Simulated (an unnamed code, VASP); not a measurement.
## InS (In2S2, 2 layers, AA') in two plane-wave programs

One calculation is typed for both programs; each brings its own data sets. How far apart do they land? Of the first pair: The structure shown is the start of the unnamed-code relaxation below; VASP solves that cell, so the two are compared at the walk's first step.

Main program and level: unnamed code; plane waves, with VASP 6.6.1 beside it; PBE with D3(BJ).

## Step 1: Set-up

The cell holds 8 atoms: 4 S and 4 In. Cell: a = 3.900 Å, b = 3.900 Å, c = 57.025 Å, α = 90.0°, β = 90.0°, γ = 120.0°. Vacuum lies along c.

## Step 2: unnamed code: relaxation, PBE with D3(BJ)

The unnamed code runs on its default PAW (the set named soft_2) files.

The two programs are compared at the cell with which this relaxation starts, whose forces are those of its first step.

input.yaml

```yaml
crystal:
  lattice:
    - [3.9, 0.0, 0.0]
    - [-1.95, 3.3774990748, 0.0]
    - [0.0, 0.0, 57.0251121992]
  atoms:
    - { symbol: S, position: [0.3333333333, 0.6666666667, 0.3857949446] }
    - { symbol: In, position: [0.0, 0.0, 0.4048440618] }
    - { symbol: In, position: [0.0, 0.0, 0.454646682] }
    - { symbol: S, position: [0.3333333333, 0.6666666667, 0.4736957992] }
    - { symbol: S, position: [0.0, 0.0, 0.5263042008] }
    - { symbol: In, position: [0.3333333333, 0.6666666667, 0.545353318] }
    - { symbol: In, position: [0.3333333333, 0.6666666667, 0.5951559382] }
    - { symbol: S, position: [0.0, 0.0, 0.6142050554] }
  periodic: [true, true, false]
kpoints:
  mp_grid: { grid: [8, 8, 1] }
hamiltonian:
  xc: pbe
  dispersion: d3bj
scf:
  occupations: { method: fermi_dirac, width: 0.05 }
  convergence: { dr2_threshold: 1.0e-09 }
relax:
  f_tol: 0.015
  max_steps: 90
  cell: {}
output:
  write_potential: true
  write_density: true
  volumetric_format: npy
```

On the command line:

```sh
> dft run input.yaml --threads 4 --pin off --max-ram 6144MiB --backend cpu --events-out ev --progress --plain --runs-dir out
```

Numbers of over 12 decimals in the logs are rounded to 6 here.

Log:

```text
Warning: relax.cell: scf.convergence.dr2_threshold = 1e-9 eV is looser than the 1.50899039986e-10 eV advised for a relaxation that steers and ends on the stress (1e-10 eV for each atom of the cell: 8, times the square of relax.cell.stress_2d_tol = 0.05 N/m over 23.0 Å (the atoms' height at the walk's start and 5 Å past either face), 2.172e-2 GPa, over a crystal's default 0.05). What an SCF threshold leaves in a stress goes as its square root, and in the free energy as the threshold itself, and one threshold admits the most on a small cell: [figures from the program's tests cut] Set scf.convergence.dr2_threshold to 1.50899039986e-10 eV or tighter. [rest of the remark cut]
Engine: dft, aarch64-unknown-linux-gnu
Pseudopotentials: kind: paw
Pseudopotential: S, paw, valence charge 6, recommended cutoff 420 eV (normal), S.paw
Pseudopotential: In, paw, valence charge 13, recommended cutoff 420 eV (normal), In.paw
Functional definition: PBE
  parameter kappa = 0.804
  parameter beta = 0.066725
  exchange = pbe_x(kappa = kappa, mu = beta*pi^2/3)
  correlation = pbe_c(beta = beta)
Crystal: 8 atoms, lattice volume = 751.149 Å³
Basis set: ecut = 420 eV, 14891 PW (Γ), exchange–correlation on 54×54×768 points (8 copies of the dense FFT grid, shifted against one another)
Bands: 46, of which v1, the nominal top of the filled ones, is band 38 counted from 1 (37 counted from 0)
Symmetry: 12 space group operations
Space group: P-3m1 (ITA 164), of the structure as read, at distance tolerance 9.1e-5 Å
k-points: 10 of 64
Non-local potential: S, projectors of the file, l = 0: 2, l = 1: 2, l = 2: 2
Non-local potential: In, projectors of the file, l = 0: 2, l = 1: 2, l = 2: 2, l = 3: 2
PAW form: soft (Blöchl's): semilocal exchange-correlation on the pseudo side does not see the compensation charge
PAW one-centre angular grid: S, 110 points (default); XC on 64 Gauss nodes
PAW one-centre angular grid: In, 590 points (default); XC on 64 Gauss nodes
Initial density: superposition of atomic densities (neutral atoms: chi_scale 0, normalization atom), corrected by the library's trained network
Initial wavefunctions: pseudopotential atomic-orbital guess
Functional: x = pbe(κ = 0.804, μ = 0.219515), c = pbe(β = 0.066725)
SCF iter   1: F=—  HF=-26005.661642 eV  |F-HF|=—  |Δ(HF+E_count)|=         —  Δρ=1.08e-3  dr2=3.19e-2  ethr=1.77e-3  ⟨swp⟩=13.1  Hψ=2890  notcnv=0
preconditioner: auto → Resta (q_TF=auto, 1.862 Å⁻¹)  ε∞=1.8  [insulator: Δε(μ)=1.119 eV  Ē_g=13.492 eV  σ=0.050 eV  W_gap=1.00  n_scr=38 (ndim 8)  ℏωp=11.8 eV  f_vac=0.708  D(μ)=0.00/eV (n_scr^D=0)  ε∞_Penn≈1.8  vacuum switching on, ρ_ref=1.3e-2 e/Å³]
SCF iter   2: F=—  HF=-26005.663654 eV  |F-HF|=—  |Δ(HF+E_count)|=   2.01e-3  Δρ=7.43e-4  dr2=4.87e-2  ethr=4.20e-5  ⟨swp⟩=3.7  Hψ=1138  notcnv=0  defer=33
SCF iter   3: F=—  HF=-26005.658790 eV  |F-HF|=—  |Δ(HF+E_count)|=   4.86e-3  Δρ=3.14e-4  dr2=5.03e-3  ethr=4.20e-5  ⟨swp⟩=2.9  Hψ=591  notcnv=0  defer=31
SCF iter   4: F=—  HF=-26005.658707 eV  |F-HF|=—  |Δ(HF+E_count)|=   8.36e-5  Δρ=1.52e-4  dr2=1.88e-4  ethr=6.62e-6  ⟨swp⟩=3.1  Hψ=744  notcnv=0  defer=31
SCF iter   5: F=—  HF=-26005.659129 eV  |F-HF|=—  |Δ(HF+E_count)|=   4.22e-4  Δρ=5.36e-5  dr2=2.03e-5  ethr=2.47e-7  ⟨swp⟩=3.0  Hψ=915  notcnv=0  defer=31
SCF iter   6: F=—  HF=-26005.659214 eV  |F-HF|=—  |Δ(HF+E_count)|=   8.44e-5  Δρ=1.29e-5  dr2=1.42e-6  ethr=2.67e-8  ⟨swp⟩=3.4  Hψ=991  notcnv=0  defer=31
SCF iter   7: F=—  HF=-26005.659377 eV  |F-HF|=—  |Δ(HF+E_count)|=   1.63e-4  Δρ=4.30e-6  dr2=1.07e-7  ethr=1.87e-9  ⟨swp⟩=3.4  Hψ=1124  notcnv=0  defer=31
SCF iter   8: F=—  HF=-26005.659377 eV  |F-HF|=—  |Δ(HF+E_count)|=   3.47e-7  Δρ=7.92e-7  dr2=9.96e-9  ethr=1.40e-10  ⟨swp⟩=3.1  Hψ=901  notcnv=0  defer=31
SCF iter   9: F=-26005.659377 eV  HF=-26005.659377 eV  |F-HF|=1.15e-9  |Δ(HF+E_count)|=   1.81e-8  Δρ=2.43e-7  dr2=6.13e-10  ethr=1.32e-12  ⟨swp⟩=9.4  Hψ=4204  notcnv=0
SCF 1 converged in 9 iterations: F = -26005.659377 eV  dr2 = 6.13e-10
  greatest PAW one-centre occupation: 0.982 electrons in one spin orbital (limit 2), on the In atom at site 5 (counted from 0), in its partial waves of l = 2
relax step   1: F+E_penalty+E_count = -26005.65937750 eV  Δ(F+E_penalty+E_count) = +0.000e0 eV  max|allowed force component| = 7.865e-1 eV/Å  Δτ_max = 0.0000 Å  P = +2.843 N/m  Ω = 751.149 Å³  fix = [c, alpha, beta]  reactions: c +0.000 N/m  (9 SCF iters, accepted)
[...]
relax step   5: F+E_penalty+E_count = -26005.77659245 eV  Δ(F+E_penalty+E_count) = -1.796e-4 eV  max|allowed force component| = 1.924e-3 eV/Å  Δτ_max = 0.0091 Å  P = +0.025 N/m  Ω = 742.293 Å³  energy of the carried Pulay correction = +5.229e-4 eV  fix = [c, alpha, beta]  reactions: c +0.000 N/m  (8 SCF iters, accepted)
[...]
relax step   6: F+E_penalty+E_count = -26005.77608041 eV  Δ(F+E_penalty+E_count) = +5.120e-4 eV  max|allowed force component| = 1.867e-3 eV/Å  Δτ_max = 0.0000 Å  P = +0.023 N/m  Ω = 742.293 Å³  fix = [c, alpha, beta]  reactions: c +0.000 N/m  stress off target by 2.28e-2 N/m on what of the cell is left free  SCF on the basis re-selected at this cell (its energy is not comparable with the rows above)  (5 SCF iters)
basis re-selected at this cell: Δ(F+E_penalty+E_count) = +5.120e-4 eV, ΔP = -0.002 N/m vs the last step (what re-selecting the basis moved, of the pressure what is left beyond the Pulay correction that the steps carried, after the strain that the cell walked since its last selection, with what the two solves' SCF thresholds leave and, on support functions, any second-order correction that the steps lacked; it is no m [...]
SCF converged after 5 iterations
Free energy (F): -26005.776080 eV
Harris-Foulkes:  -26005.776080 eV  (|F-HF|=5.60e-10)
Internal energy: -26005.776080 eV  (E = F + TS)
E sigma→0 (E₀):  -26005.776080 eV
Entropy (-TS):   -0.000000 eV (-0.000 meV/atom)
Fermi energy:    -5.378609 eV
--- Per-component energies (eV) ---
  E_band       = -1194.545298
  E_kinetic    = 1396.580036
  E_local      = -370762.558144  (includes V_loc(G=0)·N_el)
  E_nonlocal   = 1584.749623
  E_hartree    = 184284.002740
  E_xc         = -1247.269985
  E_vxc        = -743.811315  (∫ρ·V_xc dr)
  E_paw        = -19023.703833  (= ΣΔE_a)
  E_vpaw       = -1237.513237  (= ΣTr[D̂ρ^β])
  E_aug_tail   = 0.000111  (compensation charges beyond the density's cutoff)
  E_ewald      = 177764.374154
  E_disp       = -1.950783  (pairwise vdW)
  E_smearing   = -0.000000  (= −TS)
  E_closure    = 0.000000  (closes the sum)
  Σ components = -26005.776080   (vs F -26005.776080, Δ=0.00e0)
--- Forces (eV/Å), atoms counted from 1 ---
  atom   1  S      0.00000000     0.00000000    -0.00178242
  atom   2  In     0.00000000    -0.00000000    -0.00186728
  atom   3  In     0.00000000    -0.00000000     0.00020688
  atom   4  S      0.00000000     0.00000000     0.00088395
  atom   5  S      0.00000000    -0.00000000    -0.00088395
  atom   6  In     0.00000000     0.00000000    -0.00020688
  atom   7  In    -0.00000000     0.00000000     0.00186728
  atom   8  S      0.00000000    -0.00000000     0.00178242
  max |Σ_I F_I| component: 4.63e-18 eV/Å
--- 2D stress c σ (N/m, compression-positive) ---
        0.022827       0.000000      -0.000000
        0.000000       0.022827      -0.000000
       -0.000000      -0.000000       0.000000
  P = ½ c Tr σ = 0.0228 N/m
--- Band table (eV; the first three rows and the last of 10) ---
  k-point 0: bands = [... 34 lower, -7.0536, -7.0536, -6.8189, -6.1571, -4.7313, -4.1812, -3.1684, -3.0841, ... 4 higher]
  k-point 1: bands = [... 34 lower, -7.2510, -7.1967, -6.6039, -6.1247, -4.0807, -3.7512, -2.5669, -2.4628, ... 4 higher]
  k-point 2: bands = [... 34 lower, -7.5974, -7.5199, -6.5223, -6.3492, -3.4522, -3.3999, -3.2026, -2.9838, ... 4 higher]
  k-point 9: bands = [... 34 lower, -7.8960, -7.8382, -7.2935, -7.1135, -3.7329, -3.5479, -3.0242, -2.8716, ... 4 higher]
  the weakly bound empty levels are not read free of the cell's end (no_gap_told)
--- Relaxed structure (5 steps of the walk, 5 accepted, 1 SCFs on fresh bases) ---
  F+E_penalty+E_count = -26005.77608041 eV   max|allowed force component| = 1.867e-3 eV/Å   (the final SCF, on the basis selected at the relaxed cell)
  cell:  # Å, volume = 742.2926 Å³
    - [3.876941, 0, 0]
    - [-1.938470, 3.357529, 0]
    - [0, 0, 57.0251121992]
  atoms:
    - { symbol: S, position: [0.333333, 0.666667, 0.383536] }
    - { symbol: In, position: [9.25185853962003e-18, -5.08852219630634e-17, 0.404441] }
    - { symbol: In, position: [9.25185853962003e-18, -5.08852219630634e-17, 0.453497] }
    - { symbol: S, position: [0.333333, 0.666667, 0.474272] }
    - { symbol: S, position: [9.25185853962003e-18, -5.08852219630634e-17, 0.525728] }
    - { symbol: In, position: [0.333333, 0.666667, 0.546503] }
    - { symbol: In, position: [0.333333, 0.666667, 0.595559] }
    - { symbol: S, position: [9.25185853962003e-18, -5.08852219630634e-17, 0.616464] }
```

Wall time 45 s (4 threads of Arm Neoverse V1, shared host); peak memory 1.4 GiB.

In the SCF lines HF is the Harris–Foulkes energy and dr2 the Hartree energy of the density residual, in eV; the loop may stop once dr2 is under the threshold and the program's other checks hold. Hψ counts applications of the Hamiltonian.

## Step 3: VASP: single point, PBE with D3(BJ), start cell, pair 1

The same cell, functional, mesh and smearing now go to VASP, with its own data sets.

Lines of VASP's logs that name or quote its potential files are left out.

INCAR

```
SYSTEM = InS
PREC = Accurate
ENCUT = 400
EDIFF = 1E-06
NELM = 120
ISMEAR = -1
SIGMA = 0.05
LREAL = .FALSE.
ALGO = Normal
GGA = PE
IVDW = 12
NBANDS = 47
LORBIT = 11
LWAVE = .FALSE.
LCHARG = .FALSE.
ISIF = 2
LDIPOL = .TRUE.
IDIPOL = 3
DIPOL = 0.5 0.5 0.5
LVHAR = .TRUE.
LASPH = .TRUE.
GGA_COMPAT = .FALSE.
EFERMI = MIDGAP
NELMDL = -8
KPAR = 2
```

POSCAR

```
InS
1.0
    3.9000000000      0.0000000000      0.0000000000
   -1.9500000000      3.3774990000      0.0000000000
    0.0000000000      0.0000000000     57.0251120000
S In
4 4
Direct
    0.3333333333      0.6666666667      0.3857949459
    0.3333333333      0.6666666667      0.4736957991
    0.0000000000      0.0000000000      0.5263042009
    0.0000000000      0.0000000000      0.6142050541
    0.0000000000      0.0000000000      0.4048440624
    0.0000000000      0.0000000000      0.4546466827
    0.3333333333      0.6666666667      0.5453533173
    0.3333333333      0.6666666667      0.5951559376
```

KPOINTS

```
Automatic mesh
0
Gamma
8 8 1
0 0 0
```

Potentials, in the order of the species: S and In_d (PBE family, release 64).

On the command line:

```sh
> mpirun -np 2 vasp_std
```

Log:

```text
[banner, memory and clock lines left out]
running    2 mpi-ranks, on    1 nodes
 distrk:  each k-point on    1 cores,    2 groups
 distr:  one band on    1 cores,    1 groups

 POSCAR found type information on POSCAR S In
 POSCAR found :  2 types and       8 ions
 LDA part: xc-table for (Slater+PW92), standard interpolation
|                                                                             |
|           W    W    AA    RRRRR   N    N  II  N    N   GGGG   !!!           |
|           W    W   A  A   R    R  NN   N  II  NN   N  G    G  !!!           |
|           W    W  A    A  R    R  N N  N  II  N N  N  G       !!!           |
|           W WW W  AAAAAA  RRRRR   N  N N  II  N  N N  G  GGG   !            |
|           WW  WW  A    A  R   R   N   NN  II  N   NN  G    G                |
|           W    W  A    A  R    R  N    N  II  N    N   GGGG   !!!           |
|                                                                             |
|     One of the lattice vectors is very long (>50 A), but AMIN is rather     |
|     large. This can spoil convergence since charge sloshing might occur     |
|     along the long lattice vector. If problems with convergence are         |
|     observed, try to decrease AMIN to a smaller value (e.g. 0.01).          |
|     Note: This warning only applies if the self-consistency cycle is        |
|     used.                                                                   |
|                                                                             |

 POSCAR, INCAR and KPOINTS ok, starting setup
 FFT: planning ... GRIDC
 FFT: planning ... GRID_SOFT
 FFT: planning ... GRID
 WAVECAR not read
 entering main loop
       N       E                     dE             d eps       ncg     rms          rms(c)
DAV:   1     0.589699701398E+03    0.58970E+03   -0.27628E+04  1212   0.107E+03
DAV:   2     0.471679981611E+02   -0.54253E+03   -0.53047E+03  1111   0.303E+02
DAV:   3    -0.298056743515E+02   -0.76974E+02   -0.76371E+02  1233   0.143E+02
DAV:   4    -0.323038549911E+02   -0.24982E+01   -0.24906E+01  1122   0.303E+01
DAV:   5    -0.324002160191E+02   -0.96361E-01   -0.96338E-01  1353   0.577E+00
DAV:   6    -0.324046376645E+02   -0.44216E-02   -0.44215E-02  1434   0.106E+00
DAV:   7    -0.324047320107E+02   -0.94346E-04   -0.94345E-04  1521   0.151E-01
DAV:   8    -0.324047345546E+02   -0.25439E-05   -0.25441E-05  1410   0.253E-02    0.137E+01
DAV:   9    -0.307871369408E+02    0.16176E+01   -0.31862E+00  1209   0.221E+01    0.916E+00
DAV:  10    -0.308243262339E+02   -0.37189E-01   -0.21940E+00  1365   0.840E+00    0.208E+00
DAV:  11    -0.307739522383E+02    0.50374E-01   -0.32471E-01  1395   0.580E+00    0.226E+00
DAV:  12    -0.307776671482E+02   -0.37149E-02   -0.37377E-02  1122   0.957E-01    0.140E+00
DAV:  13    -0.307787643153E+02   -0.10972E-02   -0.78124E-03  1266   0.103E+00    0.883E-01
DAV:  14    -0.307784284360E+02    0.33588E-03   -0.38035E-03  1376   0.456E-01    0.259E-01
DAV:  15    -0.307783726124E+02    0.55824E-04   -0.54516E-04  1424   0.168E-01    0.200E-01
DAV:  16    -0.307783447061E+02    0.27906E-04   -0.11530E-04  1496   0.915E-02    0.124E-01
DAV:  17    -0.307783832829E+02   -0.38577E-04   -0.30886E-04  1306   0.163E-01    0.377E-02
DAV:  18    -0.307783983430E+02   -0.15060E-04   -0.45614E-05  1344   0.547E-02    0.477E-02
DAV:  19    -0.307783889475E+02    0.93955E-05   -0.14686E-06   752   0.153E-02    0.610E-02
DAV:  20    -0.307784950660E+02   -0.10612E-03   -0.11778E-05   922   0.310E-02    0.253E-02
DAV:  21    -0.307784945063E+02    0.55965E-06   -0.18365E-06   840   0.203E-02
   1 F= -.32725153E+02 E0= -.32725152E+02  d E =-.124314E-05
```

(Continued in part 2 of 2.)

[Lines on the potential files, build, host, timing and source positions are cut from VASP's logs without a mark.]

[Logs are printed without paths, hosts, clocks, repeated set-up lines and the standing remarks that a program may print on its own settings, such as how far it seeks lower states.]

[Hosts, paths, dates, database ids (printed as entryN), source tags and the programs' standing remarks are cut or masked in the printed files.]

[VASP runs that did not converge can be left out without a line of their own.]
